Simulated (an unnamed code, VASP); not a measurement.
# Cross-check of V (V(110)) between VASP and the unnamed code, part 2 of 2

Aim: how closely do two programs agree when they are given the same cell, functional and k mesh?

VASP 6.6.1 and the unnamed code.

So far: The structure; VASP: single point, PBEsol.

### 3. The unnamed code: single point, PBEsol

Level of this step: the unnamed code beside VASP: Kohn-Sham DFT, plane waves, PBEsol (unnamed code).

The unnamed code runs on its default PAW (the set named soft_2) files.

The same cell, functional, mesh and smearing now go to the unnamed code, which takes its cutoff from its data sets.

Input file input.yaml:

```yaml
crystal:
  lattice:
    - [2.9431527152, 0.0, 0.0]
    - [1.4715763576, 2.081123243, 0.0]
    - [0.0, 0.0, 27.4867394579]
  atoms:
    - { symbol: V, position: [0.0, 0.0, 0.2772668887] }
    - { symbol: V, position: [0.5, 0.0, 0.3486254653] }
    - { symbol: V, position: [0.0, 0.0, 0.4245303591] }
    - { symbol: V, position: [0.5, 0.0, 0.5] }
    - { symbol: V, position: [0.0, 0.0, 0.5754696409] }
    - { symbol: V, position: [0.5, 0.0, 0.6513745347] }
    - { symbol: V, position: [0.0, 0.0, 0.7227331113] }
hamiltonian:
  xc: pbesol
  pseudopotentials: { kind: paw }
kpoints:
  mp_grid: { grid: [14, 14, 1] }
scf:
  occupations: { method: methfessel_paxton, width: 0.15 }
  n_extra_bands: 5
efield:
  axis: 3
  dipole_correction: true
  ramp_width: 0.04
output:
  forces: true
  eigenvalues: true
  write_density: true
  write_potential: true
  elf: true
  volumetric_format: npy
```

Run with:

```
> dft run input.yaml --threads 4 --pin off --max-ram 9216MiB --backend cpu --events-out ev --progress --plain --runs-dir out
```

Numbers of over 12 decimals in the logs are rounded to 6 here.

Output:

```text
scf.n_extra_bands = 5 over 46 filled bands (N_el = 91.0): the run solves 51 bands
Engine: dft, aarch64-unknown-linux-gnu
Pseudopotentials: kind: paw
Pseudopotential: V, paw, valence charge 13, recommended cutoff 420 eV (normal), V.paw
Functional definition: PBEsol
  exchange = pbesol_x
  correlation = pbesol_c
Crystal: 7 atoms, lattice volume = 168.358 Å³
Basis set: ecut = 420 eV, 3265 PW (Γ), exchange–correlation on 40×36×384 points (8 copies of the dense FFT grid, shifted against one another)
Bands: 51, of which v1, the nominal top of the filled ones, is band 46 counted from 1 (45 counted from 0)
Symmetry: 4 space group operations
k-points: 57 of 196
Non-local potential: V, projectors of the file, l = 0: 3, l = 1: 2, l = 2: 3, l = 3: 1
PAW form: soft (Blöchl's): semilocal exchange-correlation on the pseudo side does not see the compensation charge
PAW frozen core: V, regenerated for the run's functional, and the local potential with it (the file was generated under x = pbe(κ = 0.804, μ = 0.219515), c = pbe(β = 0.066725))
PAW one-centre angular grid: V, 590 points (default); XC on 64 Gauss nodes
Initial density: superposition of atomic densities (neutral atoms: chi_scale 0, normalization atom), corrected by the library's trained network
Initial wavefunctions: pseudopotential atomic-orbital guess
Functional: x = pbesol(κ = 0.804, μ = 0.123457), c = pbesol(β = 0.046)
SCF iter   1: F=—  HF=-20194.995319 eV  |F-HF|=—  |Δ(HF+E_count)|=         —  Δρ=1.15e-2  dr2=3.82e-1  ethr=1.77e-3  p=0.000 e·Å  D=6.77e-14 V/Å  ΔV_dip=-0.00 eV  dr2_dipole=1.08e-7  V_vac-E_F(+/−)=4.86/4.86 eV  ⟨swp⟩=8.8  Hψ=14143  notcnv=0
efield: sawtooth ramp at fractional position 0.9800 (placed from the atoms, in the widest stretch of the axis that holds none; the zero of the levels goes with the place), width 0.0400; the density the first Hamiltonian is built on has a dipole p = 0.000 e·Å; the dipole correction subtracts the counter field D = 6.77e-14 V/Å, which shifts the + side's vacuum level by -0.00 eV against the − side's; the planar-averaged density in the ramp window peaks in size at 6.7e-5 e/Å³
preconditioner: auto → LDOS  [metal: Δε(μ)=0.004 eV  Ē_g=2.580 eV  σ=0.150 eV  W_gap=0.02  n_scr=20 (ndim 8)  ℏωp=16.9 eV  f_vac=0.426  D(μ)=11.12/eV (n_scr^D=136)  β→1.0]
SCF iter   2: F=—  HF=-20194.991035 eV  |F-HF|=—  |Δ(HF+E_count)|=   4.28e-3  S|Δr|=    0.00e0  Δρ=7.64e-3  dr2=1.24e-1  ethr=4.20e-4  p=0.000 e·Å  D=1.32e-5 V/Å  ΔV_dip=-0.00 eV  dr2_dipole=1.75e-7  V_vac-E_F(+/−)=4.84/4.84 eV  ⟨swp⟩=2.5  Hψ=5766  notcnv=0  defer=19
SCF iter   3: F=—  HF=-20194.962972 eV  |F-HF|=—  |Δ(HF+E_count)|=   2.81e-2  S|Δr|=    0.00e0  Δρ=2.04e-3  dr2=9.85e-3  ethr=1.36e-4  p=0.000 e·Å  D=5.80e-6 V/Å  ΔV_dip=-0.00 eV  dr2_dipole=2.98e-8  V_vac-E_F(+/−)=4.88/4.88 eV  ⟨swp⟩=2.9  Hψ=6006  notcnv=0  defer=19
SCF iter   4: F=—  HF=-20194.961349 eV  |F-HF|=—  |Δ(HF+E_count)|=   1.62e-3  S|Δr|=    0.00e0  Δρ=4.56e-4  dr2=7.65e-4  ethr=1.08e-5  p=0.000 e·Å  D=4.37e-6 V/Å  ΔV_dip=-0.00 eV  dr2_dipole=1.65e-10  V_vac-E_F(+/−)=4.88/4.88 eV  ⟨swp⟩=3.0  Hψ=5317  notcnv=0  defer=19
SCF iter   5: F=—  HF=-20194.961371 eV  |F-HF|=—  |Δ(HF+E_count)|=   2.21e-5  S|Δr|=    0.00e0  Δρ=1.54e-4  dr2=7.46e-5  ethr=8.41e-7  p=0.000 e·Å  D=1.50e-6 V/Å  ΔV_dip=-0.00 eV  dr2_dipole=5.95e-10  V_vac-E_F(+/−)=4.89/4.89 eV  ⟨swp⟩=2.1  Hψ=3703  notcnv=0  defer=19
SCF iter   6: F=—  HF=-20194.961564 eV  |F-HF|=—  |Δ(HF+E_count)|=   1.93e-4  S|Δr|=    0.00e0  Δρ=3.89e-5  dr2=7.49e-6  ethr=8.20e-8  p=0.000 e·Å  D=1.15e-6 V/Å  ΔV_dip=-0.00 eV  dr2_dipole=5.68e-10  V_vac-E_F(+/−)=4.89/4.89 eV  ⟨swp⟩=2.1  Hψ=3997  notcnv=0  defer=5
SCF iter   7: F=—  HF=-20194.961565 eV  |F-HF|=—  |Δ(HF+E_count)|=   1.24e-6  S|Δr|=    0.00e0  Δρ=4.26e-5  dr2=5.97e-6  ethr=8.24e-9  p=0.000 e·Å  D=3.15e-7 V/Å  ΔV_dip=-0.00 eV  dr2_dipole=3.30e-12  V_vac-E_F(+/−)=4.89/4.89 eV  ⟨swp⟩=3.4  Hψ=5500  notcnv=0  defer=5
SCF iter   8: F=—  HF=-20194.961565 eV  |F-HF|=—  |Δ(HF+E_count)|=   1.74e-7  S|Δr|=    0.00e0  Δρ=1.31e-5  dr2=6.46e-7  ethr=6.56e-9  p=0.000 e·Å  D=6.51e-8 V/Å  ΔV_dip=-0.00 eV  dr2_dipole=9.73e-12  V_vac-E_F(+/−)=4.89/4.89 eV  ⟨swp⟩=2.2  Hψ=3644  notcnv=0  defer=5
SCF iter   9: F=-20194.961565 eV  HF=-20194.961565 eV  |F-HF|=7.07e-9  |Δ(HF+E_count)|=   1.62e-8  S|Δr|=    0.00e0  Δρ=3.51e-6  dr2=4.25e-8  ethr=1.10e-10  p=0.000 e·Å  D=3.76e-8 V/Å  ΔV_dip=-0.00 eV  dr2_dipole=1.10e-12  V_vac-E_F(+/−)=4.89/4.89 eV  ⟨swp⟩=17.5  Hψ=23572  notcnv=0
SCF 1 converged in 9 iterations: F = -20194.961565 eV  dr2 = 4.25e-8
  greatest PAW one-centre occupation: 1.000 electrons in one spin orbital (limit 2), on the V atom at site 5 (counted from 0), in its partial waves of l = 0
WARN: The output density's exchange-correlation potential varies sharply where the density is thin. Do not read a vacuum level from v_tot or v_xc, or from such a field of the output density. On a cell that repeats whose density bears no net charge and no dipole along the vacuum's axis use v_es (v_loc + v_h of the components); under efield.dipole_correction with no amplitude use v_es + v_field, which holds any externa [...]
SCF converged after 9 iterations
Stability not checked: this state was not tested for a lower state beside it, because cold or Methfessel-Paxton smearing, or corrected tetrahedra, fill the levels in a way that the test cannot read (fill_not_monotonic; see scf.lower_state_search)
Free energy (F): -20194.961565 eV
Harris-Foulkes:  -20194.961565 eV  (|F-HF|=7.07e-9)
Internal energy: -20194.962215 eV  (E = F + TS)
E sigma→0 (E₀):  -20194.961728 eV
Entropy (-TS):   0.000650 eV (0.093 meV/atom)
Fermi energy:    7.117492 eV
Dipole field:    D = 0.000002 V/Å  (p = 0.000001 e·Å, saw-weighted, corrected)
Work function:   Φ+ = 4.8937 eV   Φ− = 4.8938 eV
Levels:          The Fermi level and band energies are counted from a zero that moves with the ramp; work functions are not
--- Per-component energies (eV) ---
  E_band       = -1859.840127
  E_kinetic    = 2362.491298
  E_local      = -135223.676867  (includes V_loc(G=0)·N_el)
  E_nonlocal   = -302.734735
  E_hartree    = 66923.469850
  E_xc         = -907.388177
  E_vxc        = -1155.452048  (∫ρ·V_xc dr)
  E_paw        = -7608.384447  (= ΣΔE_a)
  E_vpaw       = -1387.422094  (= ΣTr[D̂ρ^β])
  E_aug_tail   = 0.001843  (compensation charges beyond the density's cutoff)
  E_efield     = 0.000000  (sawtooth field / dipole correction)
  E_vefield    = 0.000000  (∫n·V_field dr)
  E_ewald      = 54560.211266
  E_core_change = 1.047754  (= ΣΔE_core)
  E_smearing   = 0.000650  (= −TS)
  E_closure    = -0.000000  (closes the sum)
  Σ components = -20194.961565   (vs F -20194.961565, Δ=0.00e0)
--- Forces (eV/Å), atoms counted from 1 ---
  atom   1  V      0.00000000    -0.00000000    -0.16110632
  atom   2  V     -0.00000000    -0.00000000     0.05580795
  atom   3  V      0.00000000    -0.00000000    -0.01770191
  atom   4  V      0.00000000     0.00000000    -0.00000092
  atom   5  V     -0.00000000     0.00000000     0.01770167
  atom   6  V      0.00000000     0.00000000    -0.05580716
  atom   7  V     -0.00000000    -0.00000000     0.16110717
  max |Σ_I F_I| component: 4.82e-7 eV/Å
--- Band table (eV; the first three rows and the last of 57) ---
  k-point 0: bands = [... 42 lower, 7.2784, 7.3018, 7.3217, 7.4834, 7.4995, 7.5564, 7.6583, 7.7920, ... 1 higher]
  k-point 1: bands = [... 42 lower, 7.2466, 7.2559, 7.3932, 7.4843, 7.4939, 7.5002, 7.6064, 7.7618, ... 1 higher]
  k-point 2: bands = [... 42 lower, 7.0254, 7.1233, 7.2543, 7.3463, 7.4302, 7.5138, 7.5545, 7.7020, ... 1 higher]
  k-point 56: bands = [... 42 lower, 6.5565, 6.5778, 6.5810, 6.7774, 7.0416, 7.2478, 7.3772, 7.7997, ... 1 higher]
```

Elapsed: 20 s, on 4 threads of Arm Neoverse V1, shared host; peak memory 0.66 GiB.

### 4. Comparison

Known differences besides the PAW data sets themselves: the data sets hold 91 valence electrons in the unnamed code (default PAW (the set named soft_2) files) and 35 in VASP; the cutoff is 420 eV in the unnamed code and 320 eV in VASP (PREC = Normal); the unnamed code makes its cores anew for this functional, VASP keeps those of its PBE data sets. Total energies have different zeros and are not compared.

The two programs side by side:

| quantity | unnamed code | VASP | difference |
| --- | --- | --- | --- |
| work function, lower of the two faces (eV) | 4.89 | 4.86 | +0.03 |
| work function, higher of the two faces (eV) | 4.89 | 4.86 | +0.03 |

At this near-relaxed geometry the largest component of a force difference is 128 meV/Å.

### 5. Looking for the cause

The difference is large enough to ask for its cause, so further runs change the set-up of one program at a time, as the table lists.

| run | r.m.s. force difference (meV/Å) |
| --- | --- |
| as above | 40 |
| cores kept as stored, as VASP does, whose cores stay as stored | 41 |
| unnamed code's larger PAW set (cutoff 930 eV) | 40 |

Wall times of the further runs, in the table's order: the unnamed code 21 s and the unnamed code 76 s, on 4 threads of Arm Neoverse V1, shared host.

### 6. Outcome

| Property | Result |
| --- | --- |
| r.m.s. force difference (single point, PBEsol) | 40 meV/Å |

What this shows: The r.m.s. force difference is 40 meV/Å (single point, PBEsol), beyond the 12 meV/Å picked in this series as the mark of a large difference. For single point, PBEsol: no further run halves the r.m.s. force difference; only the unnamed code's side was varied. 1 further run on this material is not shown. Differences of this kind measure data sets and numerical settings, not the functional's error against experiment.

[Lines on the potential files, build, host, timing and source positions are cut from VASP's logs without a mark.]

[Logs are printed without paths, hosts, clocks, repeated set-up lines and the standing remarks that a program may print on its own settings, such as how far it seeks lower states.]

[Hosts, paths, dates, database ids (printed as entryN), source tags and the programs' standing remarks are cut or masked in the printed files.]
